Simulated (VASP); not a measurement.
# W: interstitial H from one void to a neighbouring one, part 3 of 5

Aim: the barrier for one hop in W: interstitial H from one void to a neighbouring one.

VASP 6.6.1, plane waves and PAW; the level of theory is named at each step.

So far. Step 2 (Relax the host): The run ended after 3 ionic steps, 0.004 eV below its first step, once forces and stress met EDIFFG = -0.02. Step 3 (Relax the start): The run ended after 8 ionic steps, 0.839 eV below its first step, once the forces on the free atoms met EDIFFG = -0.05.

## (4) Relax the end

Level of this step: PBEsol; plane waves and PAW (W, H) (VASP).

The end state is relaxed in the same way, so that both ends share their errors.

Contents of INCAR:

```
SYSTEM = HW54
PREC = Normal
ENCUT = 280
EDIFF = 1E-05
NELM = 120
ISMEAR = 1
SIGMA = 0.15
LREAL = Auto
ALGO = Fast
GGA = PS
NBANDS = 204
LASPH = .TRUE.
LORBIT = 11
LWAVE = .FALSE.
LCHARG = .FALSE.
KPAR = 6
IBRION = 2
NSW = 60
ISIF = 2
EDIFFG = -0.05
POTIM = 0.4
MAXMIX = 40
ISYM = 0
```

Contents of POSCAR:

```
HW54
1.0
    9.4313817000      0.0000000000      0.0000000000
    0.0000000000      9.4313817000      0.0000000000
    0.0000000000      0.0000000000      9.4313817000
W H
54 1
Direct
    0.0014073390      0.0041827887      0.0004435564
    0.3320770803     -0.0002671490     -0.0001537390
    0.6668972530     -0.0000636764      0.0003689087
   -0.0035431713      0.3350926279     -0.0012187806
   -0.0024877769      0.0013524024      0.3361268286
    0.1677121724      0.1670084179      0.1646898189
    0.3394227217      0.3351999922     -0.0024159656
    0.3316800487      0.0001844465      0.3300364015
    0.5003575943      0.1656931687      0.1692670717
    0.6687069927      0.3275838355      0.0000884337
    0.6632366974      0.0023530762      0.3336898153
    0.8344962710      0.1644079844      0.1705439994
    0.0042837273      0.6644087345      0.0007905843
   -0.0014277917      0.3332833514      0.3306494488
    0.1706260983      0.4979447773      0.1660387973
    0.3343967680      0.6652934624     -0.0005074812
   -0.0011952434     -0.0002830142      0.6641844373
    0.1657378779      0.1662279337      0.4992923073
    0.3334535489      0.3327117866      0.3349305784
    0.4993146372      0.4997102236      0.1652569447
    0.6655501498      0.6639852085      0.0011001250
    0.3309105324     -0.0015816482      0.6674284737
    0.5008536891      0.1658181913      0.4957179852
    0.6675583988      0.3338837584      0.3303382659
    0.8349668630      0.4985132617      0.1642784946
    0.6668696713     -0.0003784608      0.6670963471
    0.8299282160      0.1705096458      0.4987220142
   -0.0032649708      0.6679789711      0.3325809427
    0.1673555551      0.8326131664      0.1665399825
    0.0005211810      0.3317499961      0.6681059884
    0.1656702059      0.4981557588      0.5001633534
    0.3342770790      0.6661808856      0.3315042910
    0.5013143049      0.8296004152      0.1644806368
    0.1667504782      0.1637804313      0.8333926974
    0.3332169917      0.3352391830      0.6647267805
    0.4986727151      0.5007065384      0.4947885396
    0.6732405546      0.6651851219      0.3317856596
    0.8351594231      0.8332488667      0.1628932458
    0.5013294497      0.1684805639      0.8323791862
    0.6660695106      0.3343639025      0.6647395254
    0.8342629713      0.5004226284      0.4985687514
    0.8303812698      0.1661882515      0.8314769303
    0.0021235706      0.6669722113      0.6683251395
    0.1669521433      0.8338908362      0.4983395881
    0.1680833148      0.5037845956      0.8326766160
    0.3320763075      0.6663319613      0.6656460733
    0.4985124570      0.8336263840      0.4993830861
    0.5030512467      0.5000004276      0.8340202146
    0.6686855053      0.6660288898      0.6697133816
    0.8319916546      0.8316192097      0.4992233015
    0.8330900659      0.4970283926      0.8332589120
    0.1631306279      0.8362854742      0.8331615728
    0.4986386772      0.8314071296      0.8325181177
    0.8328602754      0.8311183642      0.8313828342
   -0.0003969196      0.1655623030      0.0853250099
```

Contents of KPOINTS:

```
Automatic mesh
0
Monkhorst-Pack
2 2 2
0 0 0
```

PAW data sets: W and H (PBE family, release 64).

Launch:

```console
$ mpirun -np 6 vasp_std
```

The log of the run:

```text
[... set-up lines as in an earlier step ...]
 entering main loop
       N       E                     dE             d eps       ncg     rms          rms(c)
DAV:   1     0.542955668507E+03    0.54296E+03   -0.98056E+04  1648   0.856E+02
DAV:   2    -0.659984507437E+03   -0.12029E+04   -0.11370E+04  1936   0.233E+02
DAV:   3    -0.785580175797E+03   -0.12560E+03   -0.12130E+03  2392   0.609E+01
DAV:   4    -0.790146869114E+03   -0.45667E+01   -0.44864E+01  2168   0.124E+01
DAV:   5    -0.790348776418E+03   -0.20191E+00   -0.20044E+00  2568   0.243E+00    0.179E+02
RMM:   6    -0.761982381120E+03    0.28366E+02   -0.19479E+01  1633   0.879E+00    0.853E+01
RMM:   7    -0.750576664192E+03    0.11406E+02   -0.38305E+01  1648   0.108E+01    0.306E+00
RMM:   8    -0.750855427812E+03   -0.27876E+00   -0.48835E+00  1720   0.518E+00    0.107E+01
RMM:   9    -0.751000152458E+03   -0.14472E+00   -0.16562E+00  1930   0.201E+00    0.237E+00
RMM:  10    -0.750993868486E+03    0.62840E-02   -0.50355E-01  1633   0.166E+00    0.616E+00
RMM:  11    -0.750975866061E+03    0.18002E-01   -0.11319E-01  1836   0.670E-01    0.564E-01
RMM:  12    -0.750978106558E+03   -0.22405E-02   -0.30968E-02  1988   0.207E-01    0.970E-02
RMM:  13    -0.750978345135E+03   -0.23858E-03   -0.43326E-03  2153   0.975E-02    0.522E-02
RMM:  14    -0.750978411647E+03   -0.66511E-04   -0.10650E-03  1939   0.404E-02    0.710E-02
RMM:  15    -0.750978436904E+03   -0.25257E-04   -0.22472E-04  1719   0.195E-02    0.422E-02
RMM:  16    -0.750978437824E+03   -0.92036E-06   -0.53636E-05  1243   0.101E-02
   1 F= -.75097844E+03 E0= -.75097878E+03  d E =-.750978E+03
 curvature:   0.00 expect dE= 0.000E+00 dE for cont linesearch  0.000E+00
 trial: gam= 0.00000 g(F)=  0.149E+01 g(S)=  0.000E+00 ort = 0.000E+00 (trialstep = 0.100E+01)
 search vector abs. value=  0.149E+01
 bond charge predicted
       N       E                     dE             d eps       ncg     rms          rms(c)
DAV:   1    -0.751598979990E+03   -0.62054E+00   -0.15133E+02  1632   0.220E+01    0.284E+00
RMM:   2    -0.751717256304E+03   -0.11828E+00   -0.21755E+00  1687   0.300E+00    0.332E+00
RMM:   3    -0.751789656562E+03   -0.72400E-01   -0.76266E-01  2093   0.120E+00    0.267E+00
RMM:   4    -0.751687003217E+03    0.10265E+00   -0.53330E-01  1647   0.144E+00    0.251E+00
RMM:   5    -0.751687170445E+03   -0.16723E-03   -0.92162E-02  1709   0.783E-01    0.445E-01
RMM:   6    -0.751690880063E+03   -0.37096E-02   -0.45456E-02  2152   0.251E-01    0.457E-01
RMM:   7    -0.751691209305E+03   -0.32924E-03   -0.71200E-03  1893   0.120E-01    0.101E-01
RMM:   8    -0.751691313735E+03   -0.10443E-03   -0.23325E-03  2089   0.612E-02    0.136E-01
RMM:   9    -0.751691374858E+03   -0.61123E-04   -0.48515E-04  2206   0.256E-02    0.128E-01
RMM:  10    -0.751691367699E+03    0.71591E-05   -0.89677E-05  1666   0.138E-02
   2 F= -.75169137E+03 E0= -.75169005E+03  d E =-.712930E+00
[...]
3 F= -.75169144E+03 E0= -.75169004E+03  d E =-.713006E+00
[...]
4 F= -.75176017E+03 E0= -.75175754E+03  d E =-.687279E-01
[...]
5 F= -.75176421E+03 E0= -.75176131E+03  d E =-.727707E-01
[...]
6 F= -.75177245E+03 E0= -.75176933E+03  d E =-.823721E-02
[...]
7 F= -.75177352E+03 E0= -.75177037E+03  d E =-.930099E-02
 curvature:  -0.86 expect dE=-0.243E-02 dE for cont linesearch -0.832E-05
 trial: gam= 0.21438 g(F)=  0.282E-02 g(S)=  0.000E+00 ort = 0.351E-03 (trialstep = 0.116E+01)
 search vector abs. value=  0.355E-02
 bond charge predicted
       N       E                     dE             d eps       ncg     rms          rms(c)
DAV:   1    -0.751775765905E+03   -0.22530E-02   -0.44579E-01  1728   0.120E+00    0.107E-01
RMM:   2    -0.751775848316E+03   -0.82411E-04   -0.35760E-03  1680   0.130E-01    0.115E-01
RMM:   3    -0.751775942270E+03   -0.93954E-04   -0.16646E-03  2138   0.498E-02    0.659E-02
RMM:   4    -0.751775922229E+03    0.20041E-04   -0.26040E-04  1724   0.261E-02    0.539E-02
RMM:   5    -0.751775924133E+03   -0.19034E-05   -0.93525E-05  1610   0.137E-02
   8 F= -.75177592E+03 E0= -.75177303E+03  d E =-.240900E-02
 trial-energy change:   -0.002409  1 .order   -0.002363   -0.003339   -0.001388
 step:   1.8280(harm=  1.9773)  dis= 0.00453  next Energy=  -751.776337 (dE=-0.282E-02)
 reached required accuracy - stopping structural energy minimisation
```

Run time: 2.7 min. Hardware: 6 MPI ranks of Intel Xeon 6975P-C (Granite Rapids), shared host; peak memory 2.4 GiB.

Parts of OUTCAR (step 4):

```text
 Found      4 irreducible k-points:

   NELECT =     325.0000    total number of electrons

 E-fermi :   8.0964

 k-point     1 :       0.2500    0.2500    0.2500
  band No.  band energies     occupation
    ...
    159       7.4714      2.00000
    160       7.6058      2.00004
    161       7.6135      2.00005
    162       7.6722      2.00047
    163       8.1423      0.50809
    164       8.1666      0.29623
    165       8.1838      0.17618
    166       8.2032      0.07206
    167       8.2081      0.05120
    168       8.2224      0.00086
    ...

 k-point     2 :      -0.2500    0.2500    0.2500
  band No.  band energies     occupation
    ...
    159       7.4713      2.00000
    160       7.6060      2.00004
    161       7.6139      2.00005
    162       7.6710      2.00045
    163       8.1430      0.50208
    164       8.1661      0.30033
    165       8.1845      0.17172
    166       8.2032      0.07225
    167       8.2081      0.05134
    168       8.2226      0.00028
    ...

  Total        5.0876500      4.8096715      4.4941530      0.0038866     -0.0231553     -0.0221447
  in kB        9.7163209      9.1854415      8.5828687      0.0074225     -0.0442216     -0.0422916
  external PRESSURE =       9.1615437 kB  Pullay stress =       0.0000000 kB

 POSITION                                       TOTAL-FORCE (eV/Angst)
 -----------------------------------------------------------------------------------
      0.00092      9.37035      9.39260        -0.002838     -0.013846     -0.012682
      3.14697      9.42396      9.42166         0.011053      0.009132      0.004858
      6.28571      9.42255      9.42231        -0.004117      0.018290     -0.001263
      0.00386      3.20228      9.39028        -0.014940     -0.004178     -0.004620
      9.43109      9.42103      3.14507         0.003006     -0.007300     -0.004868
      1.63860      1.56807      1.60108        -0.003207      0.008078     -0.000697
      3.14986      3.14458      9.42138        -0.012179      0.006320     -0.003301
      3.15168      9.42228      3.14701         0.007110     -0.000148     -0.005319
      4.71621      1.56730      1.56763         0.000124      0.006588      0.010956
      6.28802      3.14455      9.42135        -0.019497     -0.003370      0.006766
      6.27877      9.42148      3.14688         0.004673     -0.004524      0.000726
      7.79250      1.56751      1.60121         0.014570     -0.002010      0.014762
      0.00349      6.28582      9.42263        -0.015660     -0.007703     -0.001701
      0.00136      3.15016      3.14504        -0.002470      0.005923     -0.004719
      1.57959      4.71472      1.56734        -0.018722      0.001203      0.003200
      3.14841      6.28423      9.42475        -0.019996      0.001390      0.000436
      9.42969      9.42990      6.27684         0.012021     -0.006177     -0.022731
      1.56992      1.57040      4.71506         0.019531     -0.014426      0.015497
      3.15362      3.14863      3.14518        -0.005617     -0.004575      0.009953
      4.71964      4.71272      1.56320        -0.021065      0.001637      0.019114
      6.29024      6.28300      9.42514        -0.009919      0.010834     -0.000581
      3.14252      9.42931      6.28030         0.021498     -0.001064      0.001124
      4.71443      1.56954      4.71384         0.010452     -0.004332      0.016041
      6.28070      3.14749      3.14661        -0.003738      0.006443     -0.004537
      7.85978      4.71244      1.56839        -0.015113      0.027726     -0.005912
      6.28503      9.42787      6.28048         0.016582      0.005936      0.005731
      7.85784      1.56815      4.71592         0.018119      0.008224      0.007795
      0.00207      6.28536      3.13569        -0.003730     -0.007000     -0.019056
      1.57751      7.85474      1.56777        -0.005666     -0.012372      0.008371
      0.00029      3.14252      6.27471         0.006252     -0.010897     -0.002769
      1.57378      4.71491      4.70961        -0.014272     -0.008290     -0.000514
      3.14585      6.28575      3.13557        -0.005050     -0.005688     -0.003664
      4.71673      7.85427      1.56414         0.002831      0.011788      0.008716
      1.58082      1.56861      7.84567         0.008362      0.012466      0.012112
      3.14498      3.14284      6.27941         0.002646     -0.011924      0.007476
      4.71717      4.71687      4.71104         0.001708     -0.004483      0.005367
      6.28923      6.28406      3.13602        -0.001641      0.012057     -0.005863
      7.85684      7.85261      1.56945         0.000163      0.005362     -0.011840
[...]
-----------------------------------------------------------------------------------
    total drift:                                0.025629     -0.025367     -0.061111

  FREE ENERGIE OF THE ION-ELECTRON SYSTEM (eV)
  ---------------------------------------------------
  free  energy   TOTEN  =      -751.7759241327 eV

  energy  without entropy=     -751.7672346514  energy(sigma->0) =     -751.77302764

 total charge
# of ion       s       p       d       tot
------------------------------------------
    1        0.672   0.760   4.337   5.769
    2        0.681   0.753   4.289   5.723
    3        0.681   0.753   4.289   5.722
    4        0.672   0.761   4.338   5.771
    5        0.677   0.744   4.278   5.699
    6        0.673   0.761   4.341   5.775
    7        0.681   0.753   4.288   5.722
    8        0.684   0.757   4.300   5.741
    9        0.678   0.758   4.286   5.722
   10        0.681   0.753   4.288   5.722
   11        0.684   0.757   4.300   5.741
   12        0.673   0.762   4.341   5.776
   13        0.678   0.757   4.286   5.721
   14        0.676   0.744   4.277   5.698
   15        0.680   0.752   4.287   5.720
   16        0.681   0.756   4.289   5.727
   17        0.680   0.755   4.288   5.723
   18        0.680   0.755   4.287   5.722
   19        0.684   0.757   4.300   5.741
   20        0.682   0.757   4.289   5.728
   21        0.681   0.756   4.289   5.726
   22        0.682   0.756   4.290   5.728
   23        0.682   0.756   4.295   5.733
   24        0.684   0.757   4.300   5.741
   25        0.680   0.752   4.287   5.720
   26        0.682   0.756   4.290   5.727
   27        0.680   0.755   4.287   5.722
   28        0.681   0.755   4.286   5.722
   29        0.680   0.753   4.288   5.721
   30        0.680   0.755   4.287   5.722
   31        0.682   0.756   4.290   5.728
   32        0.681   0.756   4.288   5.725
   33        0.681   0.756   4.289   5.727
   34        0.677   0.745   4.278   5.700
   35        0.681   0.756   4.289   5.727
   36        0.682   0.755   4.295   5.732
   37        0.681   0.756   4.288   5.725
[...]
--------------------------------------------------
tot         37.352  40.825 231.851 310.028

[... 6 parts as in an earlier step ...]

[... 4 further parts left out ...]
```

Relaxation path:

```tsv
step	energy less that of the first step (eV)	largest force (eV/Å)
1	0.0000	3.0474
2	-0.7129	0.4870
3	-0.7130	0.4902
4	-0.7817	0.1381
5	-0.7858	0.1245
6	-0.7940	0.0561
7	-0.7951	0.0618
8	-0.7975	0.0460
```

The atoms that moved most (Å):

```tsv
atom	dx	dy	dz	length
W1	-0.012	-0.100	-0.043	0.110
W12	-0.078	0.017	-0.007	0.080
W6	0.057	-0.007	0.048	0.075
W4	0.037	0.042	-0.030	0.063
W37	-0.060	0.010	0.007	0.062
W10	-0.019	0.055	-0.011	0.059
W52	0.040	-0.038	-0.013	0.056
W7	-0.051	-0.017	0.013	0.056
```

This step gave:

```
electronic cycles       : 61
free energy (TOTEN)     : -751.7759 eV
energy at zero smearing : -751.7730 eV
```

The run ended after 8 ionic steps, 0.797 eV below its first step, once the forces on the free atoms met EDIFFG = -0.05.

[end of part 3 of 5]

[Lines on the potential files, build, host, timing and source positions are cut from VASP's logs without a mark.]

[Logs are printed without paths, hosts, clocks, repeated set-up lines and the standing remarks that a program may print on its own settings, such as how far it seeks lower states.]

[Hosts, paths, dates, database ids (printed as entryN), source tags and the programs' standing remarks are cut or masked in the printed files.]

[Runs that stopped without an error message from VASP are left out.]
